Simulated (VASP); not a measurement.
```xyz
2
Lattice="0.0000 2.2751 2.2751 2.2751 0.0000 2.2751 2.2751 2.2751 0.0000" Properties=species:S:1:pos:R:3 pbc="T T T"
Ga     0.0000     0.0000     0.0000
N      1.1375     1.1375     1.1375
```

Level of theory: PBE GGA, VASP's PBE PAW potentials (set 64) (plane waves; VASP 6.6.1). Run with 600 eV cut-off, 10×10×10 Γ-centred mesh, Gaussian smearing of 0.050 eV, potentials Ga_d N.

Stress in GPa, positive for a compressed cell; the cube axes lie along x, y and z, and the ions stay on their sites.

```json
[
 {"strain": "none", "σxx": "-0.25", "σyy": "-0.25", "σzz": "-0.25"},
 {"strain": "εxx = -1.5 %", "σxx": "3.58", "σyy": "1.80", "σzz": "1.80"},
 {"strain": "εxx = +2.0 %, εyy = +2.0 %", "σxx": "-7.21", "σyy": "-7.21", "σzz": "-4.85"}
]
```

Task: Fit C11 and C12 to these rows, and predict the stress for εzz = -3.0 %.

Result: Least squares on Δσ_i = −C11 ε_i − C12 (ε_j + ε_k) over all components shown gives C11 = 236 GPa and C12 = 118 GPa, and so σxx, σyy, σzz = 3.28, 3.28, 6.83 GPa. The run gave 4.09, 4.09, 7.49 GPa; the difference holds the non-linear terms and numerical noise.

Left out are shears, moved atoms, failed runs and, from the fit, strains over 2.5 %.

The compound is GaN in the zinc blende structure, a metastable form; wurtzite is the usual one.
